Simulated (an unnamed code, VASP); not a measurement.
# Cross-check of Te2Mo between VASP and the unnamed code, part 2 of 2

One calculation is typed for both programs; each brings its own data sets. How far apart do they land? Of the first pair: The structure shown is the start of the unnamed-code relaxation below; VASP solves that cell, so the two are compared at the walk's first step.

VASP 6.6.1 and the unnamed code.

So far. Step 4 (Differences): The forces differ by 13 meV/Å r.m.s., which is 36.2 % of the r.m.s. force of 0.036 eV/Å (both taken over all components). Where the cell holds vacuum, a pressure given here is an average over it and none of the material.

## 6. The unnamed code: relaxation, PBEsol

This run makes the geometry at which the two programs are then compared.

The structure compared here is the end of the unnamed-code relaxation.

This is the run of step 2 again, met here at its other cell.

## 7. VASP: single point, PBEsol, relaxed atoms in a fixed cell, pair 2

The same cell, functional, mesh and smearing now go to VASP, with its own data sets.

Input file INCAR:

```
SYSTEM = Te2Mo
PREC = Accurate
ENCUT = 400
EDIFF = 1E-06
NELM = 120
ISMEAR = 1
SIGMA = 0.2
LREAL = .FALSE.
ALGO = Normal
GGA = PS
NBANDS = 19
LASPH = .TRUE.
LORBIT = 11
LWAVE = .FALSE.
LCHARG = .FALSE.
ISIF = 2
LDIPOL = .TRUE.
IDIPOL = 3
DIPOL = 0.5 0.5 0.329
LVHAR = .TRUE.
GGA_COMPAT = .FALSE.
NELMDL = -8
KPAR = 2
```

Input file POSCAR:

```
Te2Mo
1.0
    3.4296028271      0.0000000000      0.0000000000
   -1.7148014135      3.0592268683      0.0000000000
    0.0000000000      0.0000000000     30.4240000000
Mo Te
1 2
Direct
    0.0000000000      0.0000000000      0.3286878780
    0.3303543774      0.6607087548      0.3891924559
    0.6696456226      0.3392912452      0.2681833001
```

Input file KPOINTS:

```
Automatic mesh
0
Gamma
15 15 1
0 0 0
```

PAW data sets: Mo_sv and Te (PBE family, release 64).

Command:

```console
> mpirun -np 2 vasp_std
```

Numbers of over 12 decimals in the logs are rounded to 6 here.

Log:

```text
[banner, memory and clock lines left out]
running    2 mpi-ranks, on    1 nodes
[...]
[... a notice as in an earlier step ...]

 LDA part: xc-table for (Slater+PW92), standard interpolation
 POSCAR, INCAR and KPOINTS ok, starting setup
[...]
entering main loop
       N       E                     dE             d eps       ncg     rms          rms(c)
DAV:   1     0.115891619615E+03    0.11589E+03   -0.11124E+04  3456   0.812E+02
DAV:   2    -0.101364083599E+02   -0.12603E+03   -0.12413E+03  3434   0.179E+02
DAV:   3    -0.196355691705E+02   -0.94992E+01   -0.94054E+01  3415   0.434E+01
DAV:   4    -0.198365504479E+02   -0.20098E+00   -0.20003E+00  3617   0.648E+00
[...]
DAV:  25    -0.190839033440E+02   -0.23369E-05   -0.29202E-08  2012   0.725E-04    0.673E-04
DAV:  26    -0.190839049441E+02   -0.16001E-05   -0.20137E-08  1873   0.411E-04    0.291E-04
DAV:  27    -0.190839056649E+02   -0.72078E-06   -0.92903E-09  1810   0.385E-04
   1 F= -.19083906E+02 E0= -.19084900E+02  d E =0.298447E-02
```

OUTCAR, selected parts (step 7):

```text
  Total        0.0016154     -1.7465832      0.0015059     -0.0000000     -0.0009469     -0.0000000
  in kB        0.0081080     -8.7665362      0.0075582     -0.0000000     -0.0047529     -0.0000000
  external PRESSURE =      -2.9169567 kB  Pullay stress =       0.0000000 kB

 POSITION                                       TOTAL-FORCE (eV/Angst)
 -----------------------------------------------------------------------------------
      0.00000      0.00000     10.00000         0.000000      0.000000      0.000000
      0.00000      2.02126     11.84079        -0.000000     -0.000616      0.028123
      1.71480      1.03797      8.15921         0.000000      0.000616     -0.028123
 -----------------------------------------------------------------------------------
    total drift:                               -0.000000     -0.000000      0.000035

  FREE ENERGIE OF THE ION-ELECTRON SYSTEM (eV)
  ---------------------------------------------------
  free  energy   TOTEN  =       -19.0839056649 eV

  energy  without entropy=      -19.0868901384  energy(sigma->0) =      -19.08490049

[... 2 parts as in an earlier step ...]

[... 1 further part left out ...]
[key lines of the parts left out:]
E-fermi :  -1.2451
```

The run ends at a pressure of -0.29 GPa, with forces up to 0.028 eV/Å.

## 8. Comparison

What differs besides the data sets and the points named for the pairs above, as far as they apply: the data sets hold 46 valence electrons in the unnamed code (on its PAW soft_1 files) and 26 in VASP. Total energies have different zeros and are not compared.

The largest component of a force difference here is 28 meV/Å. Where the cell holds vacuum, a pressure given here is an average over it and none of the material.

## 9. The unnamed code: relaxation, PBEsol

The two programs are compared at the cell with which this relaxation starts, whose forces are those of its first step.

The structure compared here is the start of the unnamed-code relaxation; VASP solves that cell, so the two are compared at the walk's first step.

Input file input.yaml:

```yaml
crystal:
  lattice:
    - [3.5667869402, 0.0, 0.0]
    - [-1.7833934701, 2.9701231731, 0.0]
    - [0.0, 0.0, 30.424]
  atoms:
    - { symbol: Mo, position: [0.0, 0.0, 0.328687878] }
    - { symbol: Te, position: [0.3363955457, 0.6727910914, 0.3891929474] }
    - { symbol: Te, position: [0.6636044543, 0.3272089086, 0.2681828086] }
  periodic: [true, true, false]
kpoints:
  mp_grid: { grid: [15, 15, 1] }
hamiltonian:
  xc: pbesol
  pseudopotentials: { kind: paw, paw: { folder: soft_1 }, xc_functional: pbe }
scf:
  occupations: { method: methfessel_paxton, width: 0.2 }
output:
  forces: true
  stress: true
  eigenvalues: true
relax:
  adjacent_minimum: "off"
  f_tol: 0.001
  max_steps: 60
```

Command:

```console
> dft run input.yaml --threads 4 --pin off --max-ram 16384MiB --backend cpu --events-out ev --progress --plain --runs-dir out
```

Log:

```text
[...]
Crystal: 3 atoms, lattice volume = 322.306 Å³
Basis set: ecut = 420 eV, 6257 PW (Γ), exchange–correlation on 48×48×432 points (8 copies of the dense FFT grid, shifted against one another)
Bands: 28, of which v1, the nominal top of the filled ones, is band 23 counted from 1 (22 counted from 0)
Symmetry: 4 space group operations
[...]
--- Relaxed structure (5 steps of the walk, 4 accepted, 0 SCFs on fresh bases) ---
  F+E_penalty+E_count = -18700.93637355 eV   max|allowed force component| = 6.192e-5 eV/Å
  cell:  # Å, volume = 322.3057 Å³
    - [3.5667869402, 0.0, 0.0]
    - [-1.7833934701, 2.9701231731, 0.0]
    - [0.0, 0.0, 30.424]
  atoms:
    - { symbol: Mo, position: [0.0, 0.0, 0.328687878] }
    - { symbol: Te, position: [0.337396, 0.674792, 0.388923] }
    - { symbol: Te, position: [0.662604, 0.325208, 0.268453] }
[key lines of the parts left out:]
SCF converged after 4 iterations
Free energy (F): -18700.936374 eV
Fermi energy:    -4.250721 eV
P = ½ c Tr σ = -1.5970 N/m
```

Wall time 49 s (4 threads of Arm Neoverse V1, shared host); peak memory 0.95 GiB.

## 10. VASP: single point, PBEsol, start cell, pair 3

The same cell, functional, mesh and smearing now go to VASP, with its own data sets.

INCAR is that of step 7.

Input file POSCAR:

```
Te2Mo
1.0
    3.5667869402      0.0000000000      0.0000000000
   -1.7833934701      2.9701231731      0.0000000000
    0.0000000000      0.0000000000     30.4240000000
Mo Te
1 2
Direct
    0.0000000000      0.0000000000      0.3286878780
    0.3363954910      0.6727909820      0.3891929398
    0.6636045090      0.3272090179      0.2681828162
```

KPOINTS is that of step 7.

Command:

```console
> mpirun -np 2 vasp_std
```

Log:

```text
[... set-up lines as in an earlier step ...]
 entering main loop
       N       E                     dE             d eps       ncg     rms          rms(c)
DAV:   1     0.116017266482E+03    0.11602E+03   -0.11131E+04  3456   0.813E+02
DAV:   2    -0.999898343766E+01   -0.12602E+03   -0.12378E+03  3417   0.177E+02
DAV:   3    -0.196264590841E+02   -0.96275E+01   -0.95462E+01  3452   0.436E+01
DAV:   4    -0.198263131856E+02   -0.19985E+00   -0.19918E+00  3609   0.646E+00
[...]
DAV:  25    -0.190651412660E+02   -0.18089E-05   -0.18274E-08  1899   0.574E-04    0.473E-04
DAV:  26    -0.190651429720E+02   -0.17060E-05   -0.24603E-08  1856   0.520E-04    0.503E-04
DAV:  27    -0.190651436095E+02   -0.63750E-06   -0.66309E-09  1727   0.318E-04
   1 F= -.19065144E+02 E0= -.19066111E+02  d E =0.290224E-02
```

Hardware: 2 MPI ranks of AMD EPYC 7R43 (Zen 3), shared host.

From OUTCAR (step 10):

```text
  Total       -2.3978578     -0.1295704     -0.3549305      0.0000000      0.1236960      0.0000000
  in kB      -11.9197201     -0.6440926     -1.7643551      0.0000000      0.6148911      0.0000000
  external PRESSURE =      -4.7760559 kB  Pullay stress =       0.0000000 kB

 POSITION                                       TOTAL-FORCE (eV/Angst)
 -----------------------------------------------------------------------------------
      0.00000      0.00000     10.00000         0.000000      0.000000      0.000000
     -0.00000      1.99827     11.84081         0.000000      0.033909     -0.068864
      1.78339      0.97185      8.15919        -0.000000     -0.033909      0.068864
 -----------------------------------------------------------------------------------
    total drift:                               -0.000000      0.000000      0.000041

  FREE ENERGIE OF THE ION-ELECTRON SYSTEM (eV)
  ---------------------------------------------------
  free  energy   TOTEN  =       -19.0651436095 eV

  energy  without entropy=      -19.0680458485  energy(sigma->0) =      -19.06611102

[... 1 part as in an earlier step ...]

[... 2 further parts left out ...]
[key lines of the parts left out:]
E-fermi :  -1.2749
```

The run ends at a pressure of -0.48 GPa, with forces up to 0.077 eV/Å.

## 11. Comparison

What differs besides the data sets and the points named for the pairs above, as far as they apply: the data sets hold 46 valence electrons in the unnamed code (on its PAW soft_1 files) and 26 in VASP. Total energies have different zeros and are not compared.

Forces (eV/Å; atoms numbered as in POSCAR):

| atom | unnamed code x, y, z | VASP x, y, z |
| --- | --- | --- |
| Mo1 | 0.000, 0.000, 0.000 | 0.000, 0.000, 0.000 |
| Te2 | 0.000, 0.033, -0.096 | 0.000, 0.034, -0.069 |
| Te3 | 0.000, -0.033, 0.096 | 0.000, -0.034, 0.069 |

The forces differ by 13 meV/Å r.m.s., which is 35.5 % of the r.m.s. force of 0.036 eV/Å (both taken over all components). Where the cell holds vacuum, a pressure given here is an average over it and none of the material.

## 12. What came out

- r.m.s. force difference (single point, PBEsol, start cell, pair 1): 13 meV/Å
- r.m.s. force difference (single point, PBEsol, relaxed atoms in a fixed cell, pair 2): 13 meV/Å
- r.m.s. force difference (single point, PBEsol, start cell, pair 3): 13 meV/Å

The r.m.s. force difference is 13 meV/Å (single point, PBEsol, relaxed atoms in a fixed cell, pair 2), beyond the 12 meV/Å picked in this series as the mark of a large difference. The data sets hold unlike numbers of valence electrons (46 in the unnamed code and 26 in VASP), so part of the differences may come from the potentials. Single point, PBEsol, start cell, pair 1, VASP with the data sets Mo and Te_sv_GW and a cutoff of 520 eV: r.m.s. force difference goes from 13 to 20 meV/Å. What causes the difference of the single point, PBEsol, relaxed atoms in a fixed cell, pair 2 pair stays open here. What causes the difference of the single point, PBEsol, start cell, pair 3 pair stays open here. 7 further pairs of this series are not shown here. How closely two codes agree says nothing of how well the functional describes the real material.

[Lines on the potential files, build, host, timing and source positions are cut from VASP's logs without a mark.]

[Logs are printed without paths, hosts, clocks, repeated set-up lines and the standing remarks that a program may print on its own settings, such as how far it seeks lower states.]

[Hosts, paths, dates, database ids (printed as entryN), source tags and the programs' standing remarks are cut or masked in the printed files.]

[VASP runs that did not converge can be left out without a line of their own.]
